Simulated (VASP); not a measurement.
# BiB2P (CuAu-ordered zincblende type (invented)) (P-4m2) in VASP: a series of runs

BiB2P (CuAu-ordered zincblende type (invented)) is run at these levels: PBEsol; tasks: single point, relaxation of cell and atoms.

All numbers are computed with VASP 6.6.1; they aren't measurements. Logs are shortened: lines on timing, memory, paths and dates and some standing lists are left out, and cuts for length are marked.

### 1 The cell of the first run

The structure is tetragonal, space group P-4m2 (No. 115). Conventional cell: a = 3.488 Å, b = 3.488 Å, c = 5.046 Å, α = 90.00°, β = 90.00°, γ = 90.00°. Within 2.7 Å of P (site symmetry -4m2) lie 4 B at 2.02 Å. Bi (site symmetry -4m2) has 4 B at 2.30 Å within 3.0 Å. Within 2.7 Å of B (site symmetry 2mm) lie 2 P at 2.02 Å and 2 Bi at 2.30 Å.

### 2 Single point, PBEsol

Contents of INCAR:

```
  PREC = Accurate
  ENCUT = 520
  EDIFF = 1E-6
  ISMEAR = 0
  SIGMA = 0.1
  LREAL = False
  LASPH = True
  NELM = 80
  ALGO = Normal
  ISIF = 2
  LWAVE = False
  LCHARG = False
  GGA = PS
  NBANDS = 21
```

Contents of KPOINTS:

```
regular mesh
0
Gamma
  6 6 4
```

Contents of POSCAR:

```
BiB2P
1.0
    3.4882739641      0.0000000000      0.0000000000
    0.0000000000      3.4882739641      0.0000000000
    0.0000000000      0.0000000000      5.0463420277
P Bi B
1 1 2
Direct
    0.0000000000      0.0000000000      0.0000000000
    0.5000000000      0.5000000000      0.5000000000
    0.0000000000      0.5000000000      0.2034555509
    0.5000000000      0.0000000000      0.7965444491
```

Potentials or basis: VASP PAW PBE potentials, release 64 (P, Bi_d, B).

Launch:

```console
> cat potpaw_PBE.64/P/POTCAR potpaw_PBE.64/Bi_d/POTCAR potpaw_PBE.64/B/POTCAR > POTCAR
> mpirun -np 1 vasp_std > vasp.out
```

OUTCAR:

```text
PREC = Accurate
   ENCUT = 520
   EDIFF = 1E-6
   ISMEAR = 0
   LREAL = False
   LASPH = True
   NELM = 80
   ISIF = 2
   GGA = PS

 ion  position               nearest neighbor table
   1  0.000  0.000  0.000-   3 2.02   4 2.02   3 2.02   4 2.02
   2  0.500  0.500  0.500-   3 2.30   4 2.30   4 2.30   3 2.30
   3  0.000  0.500  0.203-   1 2.02   1 2.02   2 2.30   2 2.30
   4  0.500  0.000  0.797-   1 2.02   1 2.02   2 2.30   2 2.30

  LATTYP: Found a simple tetragonal cell.
 ALAT       =     3.4882739641
 C/A-ratio  =     1.4466587429

  Lattice vectors:

 A1 = (   3.4882739641,   0.0000000000,   0.0000000000)
 A2 = (   0.0000000000,   3.4882739641,   0.0000000000)
 A3 = (   0.0000000000,   0.0000000000,   5.0463420277)

Analysis of symmetry for initial positions (statically):
=====================================================================
 Subroutine PRICEL returns:
 Original cell was already a primitive cell.

 Routine SETGRP: Setting up the symmetry group for a
 simple tetragonal supercell.

 Subroutine GETGRP returns: Found  8 space group operations
 (whereof  8 operations were pure point group operations)
 out of a pool of 16 trial point group operations.

The static configuration has the point symmetry D_2d.

Analysis of symmetry for dynamics (positions and initial velocities):
=====================================================================
 Subroutine PRICEL returns:
 Original cell was already a primitive cell.

 Routine SETGRP: Setting up the symmetry group for a
 simple tetragonal supercell.

 Subroutine GETGRP returns: Found  8 space group operations
 (whereof  8 operations were pure point group operations)
 out of a pool of 16 trial point group operations.

The dynamic configuration has the point symmetry D_2d.

 Subroutine INISYM returns: Found  8 space group operations
 (whereof  8 operations are pure point group operations),
 and found     1 'primitive' translations

----------------------------------------------------------------------------------------

                                     Primitive cell

  volume of cell :      61.4042

  direct lattice vectors                    reciprocal lattice vectors
     3.488273964  0.000000000  0.000000000     0.286674731  0.000000000  0.000000000
     0.000000000  3.488273964  0.000000000     0.000000000  0.286674731  0.000000000
     0.000000000  0.000000000  5.046342028     0.000000000  0.000000000  0.198163342

  length of vectors
     3.488273964  3.488273964  5.046342028     0.286674731  0.286674731  0.198163342

  position of ions in fractional coordinates (direct lattice)
     0.000000000  0.000000000  0.000000000
     0.500000000  0.500000000  0.500000000
     0.000000000  0.500000000  0.203455551
     0.500000000  0.000000000  0.796544449

  ion indices of the primitive-cell ions
   primitive index   ion index
                 1           1
                 2           2
                 3           3
                 4           4

----------------------------------------------------------------------------------------

 KPOINTS: regular mesh

Automatic generation of k-mesh.
 Grid dimensions read from file:
 generate k-points for:    6    6    4

 Generating k-lattice:

  Cartesian coordinates                     Fractional coordinates (reciprocal lattice)
     0.047779122  0.000000000  0.000000000     0.166666667  0.000000000  0.000000000
     0.000000000  0.047779122  0.000000000     0.000000000  0.166666667  0.000000000
     0.000000000  0.000000000  0.049540835     0.000000000  0.000000000  0.250000000

  Length of vectors
     0.047779122  0.047779122  0.049540835

  Shift w.r.t. Gamma in fractional coordinates (k-lattice)
     0.000000000  0.000000000  0.000000000

 Subroutine IBZKPT returns following result:
 ===========================================

 Found     30 irreducible k-points:

 Following reciprocal coordinates:
            Coordinates               Weight
  0.000000  0.000000  0.000000      1.000000
  0.166667  0.000000  0.000000      4.000000
  0.333333  0.000000  0.000000      4.000000
  0.500000  0.000000  0.000000      2.000000
  0.166667  0.166667  0.000000      4.000000
  0.333333  0.166667  0.000000      8.000000
[... 16 lines left out ...]
  0.333333  0.000000  0.500000      4.000000
  0.500000  0.000000  0.500000      2.000000
 [... further k-points ...]
   k-points           NKPTS =     30   k-points in BZ     NKDIM =     30   number of bands    NBANDS=     21
   number of dos      NEDOS =    301   number of ions     NIONS =      4
   total plane-waves  NPLWV =  31360
   dimension x,y,z NGX =    28 NGY =   28 NGZ =   40
   dimension x,y,z NGXF=    56 NGYF=   56 NGZF=   80
   ions per type =               1   1   2
   NGX,Y,Z   is equivalent  to a cutoff of  13.34, 13.34, 13.18 a.u.
   NGXF,Y,Z  is equivalent  to a cutoff of  26.69, 26.69, 26.36 a.u.
 SYSTEM =  unknown system
   PREC   = accura    normal or accurate (medium, high low for compatibility)
   ISTART =      0    job   : 0-new  1-cont  2-samecut
   ICHARG =      2    charge: 1-file 2-atom 10-const
   ISPIN  =      1    spin polarized calculation?
   LNONCOLLINEAR =      F non collinear calculations
   LSORBIT =      F    spin-orbit coupling
   LASPH  =      T    aspherical Exc in radial PAW
   ENCUT  =  520.0 eV  38.22 Ry    6.18 a.u.   6.49  6.49  9.38*2*pi/ulx,y,z
   NELM   =     80;   NELMIN=  2; NELMDL= -5     # of ELM steps
   EDIFF  = 0.1E-05   stopping-criterion for ELM
   LREAL  =      F    real-space projection
   EDIFFG = 0.1E-04   stopping-criterion for IOM
   NSW    =      0    number of steps for IOM
   IBRION =     -1    ionic relax: 0-MD 1-quasi-New 2-CG
   NFREE  =      0    steps in history (QN), initial steepest desc. (CG)
   ISIF   =      2    stress and relaxation
   ISYM   =      2    0-nonsym 1-usesym 2-fastsym
   POTIM  = 0.5000    time-step for ionic-motion
   TEBEG  =    0.0;   TEEND  =   0.0 temperature during run
   PSTRESS=    0.0 pullay stress
   NELECT =      26.0000    total number of electrons
   NUPDOWN=      -1.0000    fix difference up-down
   EMIN   =  10.00;   EMAX   =-10.00  energy-range for DOS
   EFERMI =   0.00;   METHOD = LEGACY
   ISMEAR =     0;   SIGMA  =   0.10  broadening in eV -4-tet -1-fermi 0-gaus
   EFERMI_NEDOS =   21; number of points for ismear=-14 and -15
   IALGO  =     38    algorithm
   IMIX   =      4    mixing-type and parameters
     AMIX     =   0.40;   BMIX     =  1.00
     AMIX_MAG =   1.60;   BMIX_MAG =  1.00
  volume/ion in A,a.u.               =      15.35       103.59
  Fermi-wavevector in a.u.,A,eV,Ry     =   1.229325  2.323087 20.561663  1.511240
  Thomas-Fermi vector in A             =   2.364216
   LORBIT       =      0    0 simple, 1 ext, 2 COOP (PROOUT), +10 PAW based schemes
   GGA     = PS    functional components
   LHFCALC =     F    Hartree Fock is set to
   AEXX    =    0.0000 exact exchange contribution
   IVDW    =     0    specifies the selected vdW correction
   LEPSILON=     F    determine dielectric tensor
   LRPA    =     F    only Hartree local field effects (RPA)
 non-spin polarized calculation
 Gauss-broadening in eV      SIGMA  =   0.10
  energy-cutoff  :      520.00
  volume of cell :       61.40
 maximum number of plane-waves:      1675
 NGX is ok and might be reduce to    28
   NGX = 13   NGY = 13   NGZ = 19

 number of electron      26.0000004 magnetization

 Free energy of the ion-electron system (eV)
  ---------------------------------------------------
  ext. energy  EPLUGINS =         0.00000000
  ---------------------------------------------------
  free energy    TOTEN  =       -22.66047315 eV

  energy without entropy =      -22.65872797  energy(sigma->0) =      -22.65960056

 E-fermi :   8.1646     XC(G=0): -10.8206

 val. band max:        8.0452449606   @ k =   0.1667   0.0000   0.0000
 cond. band min:       8.1712342806   @ k =   0.0000   0.0000   0.5000
 fundamental gap:      0.1259893200
 Fermi energy:         8.1645607090

 k-point     1 :       0.0000    0.0000    0.0000
  band No.  band energies     occupation
      1     -15.1219      2.00000
      2     -14.9293      2.00000
      3     -14.9293      2.00000
      4     -14.9250      2.00000
      5     -14.8684      2.00000
      6      -7.2853      2.00000
[... 13 lines left out ...]
     20      15.5981      0.00000
     21      17.4182      0.00000

 k-point     2 :       0.1667    0.0000    0.0000
  band No.  band energies     occupation
      1     -15.0911      2.00000
      2     -14.9486      2.00000
      3     -14.9277      2.00000
      4     -14.9103      2.00000
      5     -14.8806      2.00000
      6      -6.9870      2.00000
[... 13 lines left out ...]
     20      16.0847      0.00000
     21      16.7495      0.00000

 k-point     3 :       0.3333    0.0000    0.0000
  band No.  band energies     occupation
      1     -15.0425      2.00000
      2     -14.9856      2.00000
      3     -14.9245      2.00000
      4     -14.9049      2.00000
      5     -14.8693      2.00000
      6      -6.1210      2.00000
[... 13 lines left out ...]
     20      14.8331      0.00000
     21      16.2518      0.00000

 k-point     4 :       0.5000    0.0000    0.0000
  band No.  band energies     occupation
      1     -15.0237      2.00000
      2     -15.0055      2.00000
      3     -14.9229      2.00000
      4     -14.9171      2.00000
      5     -14.8417      2.00000
      6      -4.9001      2.00000
[... 13 lines left out ...]
     20      15.1329      0.00000
     21      15.4072      0.00000

 k-point     5 :       0.1667    0.1667    0.0000
  band No.  band energies     occupation
      1     -15.0566      2.00000
      2     -14.9469      2.00000
      3     -14.9449      2.00000
      4     -14.9010      2.00000
      5     -14.8934      2.00000
      6      -6.6903      2.00000
[... 13 lines left out ...]
     20      15.5271      0.00000
     21      15.6579      0.00000
[... 382 lines left out ...]
     20      14.5220      0.00000
     21      15.0840      0.00000

 k-point    22 :       0.1667    0.0000    0.5000
  band No.  band energies     occupation
      1     -15.0912      2.00000
      2     -14.9505      2.00000
      3     -14.9289      2.00000
      4     -14.9058      2.00000
      5     -14.8805      2.00000
      6      -5.7619      2.00000
[... 13 lines left out ...]
     20      14.5456      0.00000
     21      15.0530      0.00000

 k-point    23 :       0.3333    0.0000    0.5000
  band No.  band energies     occupation
      1     -15.0424      2.00000
      2     -14.9890      2.00000
      3     -14.9256      2.00000
      4     -14.9048      2.00000
      5     -14.8651      2.00000
      6      -5.1072      2.00000
[... 13 lines left out ...]
     20      14.5411      0.00000
     21      15.1807      0.00000

 k-point    24 :       0.5000    0.0000    0.5000
  band No.  band energies     occupation
      1     -15.0233      2.00000
      2     -15.0098      2.00000
      3     -14.9238      2.00000
      4     -14.9169      2.00000
      5     -14.8377      2.00000
      6      -4.6125      2.00000
[... 13 lines left out ...]
     20      14.7416      0.00000
     21      15.8087      0.00000

 [... further k-points ...]
[... 5 lines left out ...]
  --------------------------------------------------------------------------------------
  -------------------------------------------------------------------------------------
  Total       -0.0997128     -0.0997128      0.0396061      0.0000000     -0.0000000      0.0000000
  in kB       -2.6017397     -2.6017397      1.0334145      0.0000000     -0.0000000      0.0000000
  external PRESSURE =      -1.3900216 kB  Pullay stress =       0.0000000 kB

 VOLUME and BASIS-vectors are now :
 -----------------------------------------------------------------------------
  energy-cutoff  :      520.00
  volume of cell :       61.40
      direct lattice vectors                 reciprocal lattice vectors
     3.488273964  0.000000000  0.000000000     0.286674731  0.000000000  0.000000000
     0.000000000  3.488273964  0.000000000     0.000000000  0.286674731  0.000000000
     0.000000000  0.000000000  5.046342028     0.000000000  0.000000000  0.198163342

 POSITION                                       TOTAL-FORCE (eV/Angst)
 -----------------------------------------------------------------------------------
      0.00000      0.00000      0.00000         0.000000      0.000000      0.000000
      1.74414      1.74414      2.52317        -0.000000     -0.000000      0.000000
      0.00000      1.74414      1.02671        -0.000000      0.000000     -0.004031
      1.74414      0.00000      4.01964        -0.000000      0.000000      0.004031
 -----------------------------------------------------------------------------------
    total drift:                                0.000000      0.000000      0.000000

  FREE ENERGIE OF THE ION-ELECTRON SYSTEM (eV)
  ---------------------------------------------------
  free  energy   TOTEN  =       -22.6604731528 eV

  energy  without entropy=      -22.6587279733  energy(sigma->0) =      -22.65960056
```

It took 26 s on 1 thread of Intel Xeon Platinum 8259CL at 2.50GHz (Skylake/Cascade Lake), shared host; peak memory 0.2 GiB.

Results:

- Free energy: -22.6605 eV
- Pressure: -0.1 GPa
- Largest force: 0.004 eV/Å
- Band gap on the k mesh: zero (band 13 reaches 8.21 eV, above the bottom of band 14 at 7.79 eV)

Forces in eV/Å, atoms in the order of the input:
```
P    0.000  0.000  0.000
Bi   0.000  0.000  0.000
B    0.000  0.000 -0.004
B    0.000  0.000  0.004
```

Stress tensor (GPa, compression positive):
```
-0.26  0.00  0.00
 0.00 -0.26  0.00
 0.00  0.00  0.10
```

Caveat: the PAW data sets were made with another functional, which shifts forces and pressure a little; spin-orbit coupling is left out, which moves the levels of the heavy elements.

### 3 Relaxation of cell and atoms, PBEsol

This run uses another cell than the first one, of 15.19 Å³/atom, 0.990 times its volume.

Contents of INCAR:

```
SYSTEM = BiB2P
PREC = Accurate
ENCUT = 600
EDIFF = 1E-6
ISMEAR = 0
SIGMA = 0.1
LREAL = .False.
LASPH = .True.
NELM = 80
ALGO = Normal
ISIF = 3
LWAVE = .False.
LCHARG = .False.
GGA = PS
IBRION = 2
NSW = 100
EDIFFG = -0.05
```

Contents of KPOINTS:

```
Automatic mesh
0
Gamma
  6 6 4
  0 0 0
```

Contents of POSCAR:

```
BiB2P
1.0
    3.5027700000      0.0000000000      0.0000000000
    0.0000000000      3.5027700000      0.0000000000
    0.0000000000      0.0000000000      4.9536700000
P Bi B
1 1 2
Direct
    0.0000000000      0.0000000000      0.0000000000
    0.5000000000      0.5000000000      0.5000000000
    0.0000000000      0.5000000000      0.2500000000
    0.5000000000      0.0000000000      0.7500000000
```

Potentials or basis: VASP PAW PBE potentials, release 64 (P, Bi_d, B).

Launch:

```console
> cat potpaw_PBE.64/P/POTCAR potpaw_PBE.64/Bi_d/POTCAR potpaw_PBE.64/B/POTCAR > POTCAR
> mpirun -np 1 vasp_std > vasp.out
```

Wall time 1.8 min (1 thread of Intel Xeon Platinum 8259CL at 2.50GHz (Skylake/Cascade Lake), shared host); peak memory 0.21 GiB.

The run converged. Its results:

```yaml
Free_energy: -22.6627 eV
Relaxed_volume: 15.34 Å³/atom
Relaxed_cell: a = 3.485 Å, b = 3.485 Å, c = 5.052 Å, α = 90.00°, β = 90.00°, γ = 90.00°
Space_group_after_relaxing_to_0.05_Å: P-4m2 (No. 115)
Energy_gained_by_relaxing: 236.9 meV/atom
Ionic_steps: 7
Pressure_after_relaxing: 0.0 GPa
Largest_force_after_relaxing: 0.035 eV/Å
Band_gap_on_the_k_mesh: zero (band 13 reaches 8.23 eV, above the bottom of band 14 at 7.78 eV)
```

Forces on the atoms (eV/Å):
```
P    0.000  0.000  0.000
Bi   0.000  0.000  0.000
B    0.000  0.000  0.035
B    0.000  0.000 -0.035
```

Step by step:
```csv
step,energy change (eV),largest force (eV/Å),pressure (GPa),volume (Å³)
1,0.0000,4.1554,7.58,60.78
2,-0.7363,0.1941,-8.89,67.32
3,-0.7646,0.7290,-6.92,66.15
4,-0.9414,0.0723,0.65,60.99
5,-0.9419,0.0291,0.22,61.21
6,-0.9472,0.0338,0.05,61.31
7,-0.9477,0.0352,-0.02,61.35
```

Final structure:
```
CELL_PARAMETERS angstrom
3.48483 0.00000 0.00000
0.00000 3.48483 0.00000
0.00000 0.00000 5.05161
ATOMIC_POSITIONS crystal
P 0.00000 0.00000 0.00000
Bi 0.50000 0.50000 0.50000
B 0.00000 0.50000 0.20293
B 0.50000 0.00000 0.79707
```

Levels at points of the mesh, in eV from the Fermi level:
| k point | band 10 | band 11 | band 12 | band 13 | band 14 | band 15 | band 16 | band 17 |
| --- | --- | --- | --- | --- | --- | --- | --- | --- |
| (0.00, 0.00, 0.00) | -4.78 | -0.97 | 0.05 | 0.05 | 0.58 | 0.69 | 2.62 | 2.84 |
| (0.50, 0.00, 0.00) | -5.32 | -5.27 | -3.67 | -0.98 | 1.31 | 4.02 | 4.50 | 4.57 |
| (0.50, 0.50, 0.00) | -5.09 | -4.30 | -4.30 | -3.42 | -0.40 | 0.57 | 0.57 | 1.67 |
| (0.00, 0.00, 0.50) | -4.27 | -4.27 | -1.70 | -1.70 | 0.00 | 1.01 | 3.73 | 4.09 |
| (0.50, 0.00, 0.50) | -3.65 | -2.40 | -2.00 | -0.65 | 1.25 | 1.28 | 2.70 | 4.13 |
| (0.50, 0.50, 0.50) | -5.62 | -5.62 | -5.51 | -5.24 | 4.29 | 4.29 | 4.29 | 5.07 |

Caveat: the PAW data sets were made with another functional, which shifts forces and pressure a little; spin-orbit coupling is left out, which moves the levels of the heavy elements; the relaxation stopped at a loose force limit of 0.05 eV/Å, so its end isn't a converged minimum.
